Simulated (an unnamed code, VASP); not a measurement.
# ZnBr2: VASP beside the unnamed code, part 2 of 2

One calculation is typed for both programs; each brings its own data sets. How far apart do they land? The cell is generated by rule, not measured, and may not be a known phase. The cell is taken from a series of runs on this material, whose earlier steps may have relaxed, scaled, displaced or heated it; both programs get it as it stands.

VASP 6.6.1 and the unnamed code.

So far: Set-up; the unnamed code: zone-centre phonons, PBE.

**3. VASP: zone-centre phonons, PBE**

Level of this step: PBE; plane waves and PAW (Zn, Br); invented cell (VASP).

The same cell, functional, mesh and smearing now go to VASP, with its own data sets.

Lines of VASP's logs that name or quote its potential files are left out.

File INCAR:

```
SYSTEM = ZnBr2
PREC = Accurate
ENCUT = 500
EDIFF = 1E-08
NELM = 120
ISMEAR = 1
SIGMA = 0.15
LREAL = .FALSE.
ALGO = Normal
GGA = PE
NBANDS = 19
LORBIT = 11
LWAVE = .FALSE.
LCHARG = .FALSE.
ISIF = 2
IBRION = 8
LASPH = .TRUE.
GGA_COMPAT = .FALSE.
KPAR = 2
```

File POSCAR:

```
ZnBr2
1.0
    0.0000000000      3.3795944812      3.3795944812
    3.3795944812      0.0000000000      3.3795944812
    3.3795944812      3.3795944812      0.0000000000
Zn Br
1 2
Direct
    0.0000000000      0.0000000000      0.0000000000
    0.2500000000      0.2500000000      0.2500000000
    0.7500000000      0.7500000000      0.7500000000
```

File KPOINTS:

```
Automatic mesh
0
Gamma
12 12 12
0 0 0
```

Potentials, in the order of the species: Zn and Br (PBE family, release 64).

Started as:

```
$ mpirun -np 2 vasp_std
```

Numbers of over 12 decimals in the logs are rounded to 6 here.

Log:

```text
[banner, memory and clock lines left out]
running    2 mpi-ranks, on    1 nodes
 distrk:  each k-point on    1 cores,    2 groups
 distr:  one band on    1 cores,    1 groups

 POSCAR found type information on POSCAR ZnBr
 POSCAR found :  2 types and       3 ions
 LDA part: xc-table for (Slater+PW92), standard interpolation
 POSCAR, INCAR and KPOINTS ok, starting setup
 FFT: planning ... GRIDC
 FFT: planning ... GRID_SOFT
 FFT: planning ... GRID
 WAVECAR not read
 entering main loop
       N       E                     dE             d eps       ncg     rms          rms(c)
DAV:   1     0.176242160693E+03    0.17624E+03   -0.11932E+04  2736   0.137E+03
DAV:   2     0.109966478267E+02   -0.16525E+03   -0.15790E+03  3110   0.291E+02
DAV:   3    -0.576486220044E+01   -0.16762E+02   -0.16620E+02  3127   0.915E+01
DAV:   4    -0.605960066652E+01   -0.29474E+00   -0.29434E+00  3177   0.130E+01
DAV:   5    -0.606204937686E+01   -0.24487E-02   -0.24486E-02  3184   0.118E+00    0.608E+00
DAV:   6    -0.538890851652E+01    0.67314E+00   -0.10695E+00  3025   0.306E+01    0.409E+00
DAV:   7    -0.533160294628E+01    0.57306E-01   -0.49834E-01  2992   0.502E+00    0.166E+00
DAV:   8    -0.532840375041E+01    0.31992E-02   -0.28998E-02  3169   0.186E+00    0.586E-01
DAV:   9    -0.532809333822E+01    0.31041E-03   -0.49041E-03  3123   0.106E+00    0.910E-02
DAV:  10    -0.532811371464E+01   -0.20376E-04   -0.62242E-04  3096   0.276E-01    0.731E-02
DAV:  11    -0.532814665860E+01   -0.32944E-04   -0.16150E-04  2989   0.200E-01    0.165E-02
DAV:  12    -0.532814243669E+01    0.42219E-05   -0.36587E-05  3062   0.931E-02    0.471E-03
DAV:  13    -0.532814272231E+01   -0.28562E-06   -0.29205E-06  2949   0.127E-02    0.979E-04
DAV:  14    -0.532814272448E+01   -0.21705E-08   -0.10103E-07  3261   0.382E-03    0.939E-04
DAV:  15    -0.532814277198E+01   -0.47497E-07   -0.28560E-08  2451   0.219E-03    0.212E-04
DAV:  16    -0.532814278244E+01   -0.10459E-07   -0.75958E-09  2204   0.148E-03    0.899E-05
DAV:  17    -0.532814277968E+01    0.27617E-08   -0.78262E-10  1575   0.339E-04
   1 F= -.53281428E+01 E0= -.53288159E+01  d E =0.201922E-02
 Linear response reoptimize wavefunctions to high precision
DAV:   1    -0.532814277605E+01    0.36234E-08   -0.17212E-10  1675   0.106E-04
DAV:   2    -0.532814277607E+01   -0.12278E-10   -0.13321E-11  1533   0.382E-05
 Linear response DOF=           2
 Linear response progress:
  Degree of freedom:   1/  2
       N       E                     dE             d eps       ncg     rms          rms(c)
RMM:   1    -0.213159663057E+00   -0.21316E+00   -0.31225E-02  9090   0.170E+00
RMM:   2    -0.212811463678E+00    0.34820E-03   -0.15728E-03  9778   0.206E-01    0.951E-02
RMM:   3    -0.212146088019E+00    0.66538E-03   -0.60407E-05 10696   0.483E-02    0.569E-02
RMM:   4    -0.211285808027E+00    0.86028E-03   -0.63450E-05 10869   0.523E-02    0.492E-03
RMM:   5    -0.211212700924E+00    0.73107E-04   -0.98384E-07 10331   0.714E-03    0.115E-03
RMM:   6    -0.211210075652E+00    0.26253E-05   -0.13575E-07 11016   0.236E-03    0.352E-04
RMM:   7    -0.211212651481E+00   -0.25758E-05   -0.19545E-08 10723   0.857E-04    0.768E-05
RMM:   8    -0.211212768461E+00   -0.11698E-06    0.87243E-10 11160   0.206E-04    0.342E-05
RMM:   9    -0.211212963078E+00   -0.19462E-06    0.77637E-11 11023   0.122E-04    0.847E-06
RMM:  10    -0.211212943712E+00    0.19366E-07    0.24960E-10 11272   0.526E-05    0.678E-06
RMM:  11    -0.211212952628E+00   -0.89164E-08   -0.47225E-10 10879   0.386E-05    0.101E-06
 first order change of Fermi-energy   0.73852E-04
 force on displaced ion       1 direction 1 :   1.003   0.000   0.000
 Linear response progress:
  Degree of freedom:   2/  2
       N       E                     dE             d eps       ncg     rms          rms(c)
RMM:   1    -0.144730659387E+00   -0.14473E+00    0.78747E-02 24119   0.171E+00
RMM:   2    -0.143601497591E+00    0.11292E-02   -0.36923E-03 17338   0.371E-01    0.686E-02
RMM:   3    -0.143897411140E+00   -0.29591E-03   -0.18492E-04 18398   0.854E-02    0.359E-02
RMM:   4    -0.144251087679E+00   -0.35368E-03   -0.51981E-05 18405   0.421E-02    0.586E-03
RMM:   5    -0.144260522100E+00   -0.94344E-05   -0.37956E-06 18993   0.109E-02    0.288E-03
RMM:   6    -0.144258956008E+00    0.15661E-05   -0.70931E-07 18848   0.395E-03    0.124E-03
RMM:   7    -0.144263250876E+00   -0.42949E-05   -0.19843E-07 18324   0.165E-03    0.225E-04
RMM:   8    -0.144263596924E+00   -0.34605E-06   -0.36492E-08 19392   0.590E-04    0.759E-05
RMM:   9    -0.144263258127E+00    0.33880E-06   -0.13544E-08 18402   0.250E-04    0.118E-05
RMM:  10    -0.144263352322E+00   -0.94195E-07   -0.33303E-09 19398   0.115E-04    0.107E-05
RMM:  11    -0.144263434294E+00   -0.81973E-07   -0.57774E-09 18852   0.737E-05    0.323E-06
RMM:  12    -0.144263423930E+00    0.10364E-07   -0.12054E-08 18245   0.564E-05    0.121E-06
RMM:  13    -0.144263431948E+00   -0.80175E-08   -0.28120E-08 14696   0.499E-05    0.273E-07
 first order change of Fermi-energy   0.10918E-04
 force on displaced ion       2 direction 1 :  -1.626   0.000   0.000
 Linear response finished
```

From OUTCAR (step 3):

```text
ion  position               nearest neighbor table
   1  0.000  0.000  0.000-
   2  0.250  0.250  0.250-
   3  0.750  0.750  0.750-

  LATTYP: Found a face centered cubic cell.
 ALAT       =     6.7591889624

 Subroutine GETGRP returns: Found 48 space group operations
 (whereof 48 operations were pure point group operations)

The static configuration has the point symmetry O_h .

 Found     72 irreducible k-points:

   k-points           NKPTS =     72   k-points in BZ     NKDIM =     72   number of bands    NBANDS=     19

   dimension x,y,z NGX =    36 NGY =   36 NGZ =   36
   dimension x,y,z NGXF=    72 NGYF=   72 NGZF=   72

   ENCUT  =  500.0 eV  36.75 Ry    6.06 a.u.   8.71  8.71  8.71*2*pi/ulx,y,z

   NELECT =      26.0000    total number of electrons

 k-points in reciprocal lattice and weights: Automatic mesh
   0.00000000  0.00000000  0.00000000       0.001
   0.08333333  0.00000000  0.00000000       0.005
   0.16666667  0.00000000  0.00000000       0.005
   0.25000000  0.00000000  0.00000000       0.005
   0.33333333  0.00000000  0.00000000       0.005
   0.41666667  0.00000000  0.00000000       0.005
   0.50000000  0.00000000  0.00000000       0.002
   0.08333333  0.08333333  0.00000000       0.003
   0.16666667  0.08333333  0.00000000       0.014
[...]
-0.33333333  0.50000000  0.16666667       0.007
  -0.25000000  0.50000000  0.25000000       0.003

 average (electrostatic) potential at core
       1 -37.9358       2 -63.6826       3 -63.6826

  Total        0.0204823      0.0204823      0.0204823      0.0000000      0.0000000      0.0000000
  in kB        0.4250760      0.4250760      0.4250760      0.0000000      0.0000000      0.0000000
  external PRESSURE =       0.4250760 kB  Pullay stress =       0.0000000 kB

  energy-cutoff  :      500.00
  volume of cell :       77.20
      direct lattice vectors                 reciprocal lattice vectors
     0.000000000  3.379594481  3.379594481    -0.147946744  0.147946744  0.147946744
     3.379594481  0.000000000  3.379594481     0.147946744 -0.147946744  0.147946744
     3.379594481  3.379594481  0.000000000     0.147946744  0.147946744 -0.147946744

 POSITION                                       TOTAL-FORCE (eV/Angst)
 -----------------------------------------------------------------------------------
      0.00000      0.00000      0.00000        -0.000000     -0.000000      0.000000
      1.68980      1.68980      1.68980         0.000000      0.000000      0.000000
      5.06939      5.06939      5.06939         0.000000     -0.000000     -0.000000
 -----------------------------------------------------------------------------------
    total drift:                               -0.000000      0.000000      0.000000

 Eigenvectors and eigenvalues of the dynamical matrix
 ----------------------------------------------------

   1 f  =    3.377252 THz    21.219899 2PiTHz  112.652993 cm-1    13.967185 meV
             X         Y         Z           dx          dy          dz
      0.000000  0.000000  0.000000    -0.000000    0.000000   -0.000000
      1.689797  1.689797  1.689797    -0.000231    0.000479    0.707107
      5.069392  5.069392  5.069392     0.000231   -0.000479   -0.707107

   2 f  =    3.377252 THz    21.219899 2PiTHz  112.652993 cm-1    13.967185 meV
             X         Y         Z           dx          dy          dz
      0.000000  0.000000  0.000000    -0.000000   -0.000000   -0.000000
      1.689797  1.689797  1.689797     0.378733   -0.597127    0.000528
      5.069392  5.069392  5.069392    -0.378733    0.597127   -0.000528

   3 f  =    3.377252 THz    21.219899 2PiTHz  112.652993 cm-1    13.967185 meV
             X         Y         Z           dx          dy          dz
      0.000000  0.000000  0.000000    -0.000000    0.000000   -0.000000
      1.689797  1.689797  1.689797     0.597128    0.378733   -0.000061
      5.069392  5.069392  5.069392    -0.597128   -0.378733    0.000061

   4 f  =    0.025197 THz     0.158319 2PiTHz    0.840489 cm-1     0.104207 meV
             X         Y         Z           dx          dy          dz
      0.000000  0.000000  0.000000     0.140806   -0.508854   -0.040494
      1.689797  1.689797  1.689797     0.159501   -0.576417   -0.045871
      5.069392  5.069392  5.069392     0.159501   -0.576417   -0.045871

   5 f  =    0.025197 THz     0.158319 2PiTHz    0.840489 cm-1     0.104207 meV
             X         Y         Z           dx          dy          dz
      0.000000  0.000000  0.000000    -0.506226   -0.144598    0.056791
      1.689797  1.689797  1.689797    -0.573439   -0.163797    0.064331
      5.069392  5.069392  5.069392    -0.573439   -0.163797    0.064331

   6 f  =    0.025197 THz     0.158319 2PiTHz    0.840489 cm-1     0.104207 meV
             X         Y         Z           dx          dy          dz
      0.000000  0.000000  0.000000     0.065632   -0.023611    0.524913
      1.689797  1.689797  1.689797     0.074346   -0.026746    0.594608
      5.069392  5.069392  5.069392     0.074346   -0.026746    0.594608

   7 f/i=    2.282870 THz    14.343697 2PiTHz   76.148358 cm-1     9.441189 meV
             X         Y         Z           dx          dy          dz
      0.000000  0.000000  0.000000    -0.763856    0.368951    0.000000
      1.689797  1.689797  1.689797     0.337162   -0.162853    0.000000
      5.069392  5.069392  5.069392     0.337162   -0.162853   -0.000000

   8 f/i=    2.282870 THz    14.343697 2PiTHz   76.148358 cm-1     9.441189 meV
             X         Y         Z           dx          dy          dz
      0.000000  0.000000  0.000000     0.368951    0.763856    0.000000
      1.689797  1.689797  1.689797    -0.162853   -0.337162   -0.000000
      5.069392  5.069392  5.069392    -0.162853   -0.337162    0.000000

   9 f/i=    2.282870 THz    14.343697 2PiTHz   76.148358 cm-1     9.441189 meV
             X         Y         Z           dx          dy          dz
      0.000000  0.000000  0.000000     0.000000   -0.000000    0.848293
      1.689797  1.689797  1.689797    -0.000000   -0.000000   -0.374432
      5.069392  5.069392  5.069392    -0.000000   -0.000000   -0.374432

 ELASTIC MODULI CONTR FROM IONIC RELAXATION (kBar)
 Direction    XX          YY          ZZ          XY          YZ          ZX
 --------------------------------------------------------------------------------
 XX          -0.0000     -0.0000     -0.0000      0.0000      0.0000      0.0000
 YY          -0.0000     -0.0000     -0.0000      0.0000      0.0000      0.0000
 ZZ          -0.0000     -0.0000     -0.0000      0.0000      0.0000      0.0000
 XY           0.0000      0.0000      0.0000    -65.7277      0.0000      0.0000
 YZ           0.0000      0.0000      0.0000      0.0000    -65.7277     -0.0000
 ZX           0.0000      0.0000      0.0000      0.0000     -0.0000    -65.7277
 --------------------------------------------------------------------------------
```

**4. Comparison**

Known differences besides the potentials themselves: VASP's run holds the zone centre alone; the cutoff is 420 eV in the unnamed code and 500 eV in VASP. Total energies have different zeros and are not compared.

Both answers:

| quantity | unnamed code | VASP | difference |
| --- | --- | --- | --- |
| optical mode 1 to 3 (imaginary, printed as negative) (cm⁻¹) | -76.5 | -76.1 | -0.4 |
| optical mode 4 to 6 (cm⁻¹) | 112.2 | 112.7 | -0.39 % |

Modes are paired by rising frequency, not by their patterns, so a pair may set unlike modes beside each other; they are those without the splitting of longitudinal modes.

**5. Results**

```json
{
 "r.m.s. difference of the optical zone-centre modes, each program's sorted by frequency (zone-centre phonons, PBE)": "0.40 cm⁻¹"
}
```

In words: The r.m.s. difference of the optical zone-centre modes, each program's sorted by frequency is 0.40 cm⁻¹ (zone-centre phonons, PBE). How closely two codes agree says nothing of how well the functional describes the real material.

[Lines on the potential files, build, host, timing and source positions are cut from VASP's logs without a mark.]

[Logs are printed without paths, hosts, clocks, repeated set-up lines and the standing remarks that a program may print on its own settings, such as how far it seeks lower states.]

[Hosts, paths, dates, database ids (printed as entryN), source tags and the programs' standing remarks are cut or masked in the printed files.]

[VASP runs that did not converge can be left out without a line of their own.]
